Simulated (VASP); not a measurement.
MgSe (rock salt): the cohesive energy from VASP (plane waves, PAW) at several levels of theory. Atoms are spin-polarised in a large box without symmetry, with the spin fixed by Hund's rule, and may not be in the lowest state of each functional; no zero-point energy is added.

| level | cohesive energy (eV/atom) |
|---|---|
| LDA | 4.00 |
| PBE | 3.30 |
| RPBE | 3.00 |
| PBE-D3(BJ) | 3.67 |
| r2SCAN | 3.58 |

The cell of the LDA run:

Space group Fm-3m (No. 225); a = b = c = 5.384 Å, α = β = γ = 90.00°

```json
[
 {"atom": "Mg", "site": "4a", "symmetry": "m-3m", "x": "0.0000", "y": "0.0000", "z": "0.0000"},
 {"atom": "Se", "site": "4b", "symmetry": "m-3m", "x": "0.5000", "y": "0.5000", "z": "0.5000"}
]
```
(The calculation used a cell of 2 atoms; values per cell refer to that cell.)

Only levels that ran to the end are used. Left out are those held back, those with too coarse a band path, GW runs whose mesh misses a band edge, hybrids' fits of cells that aren't cubic and levels without matching references; a question may draw on a part of the rest.
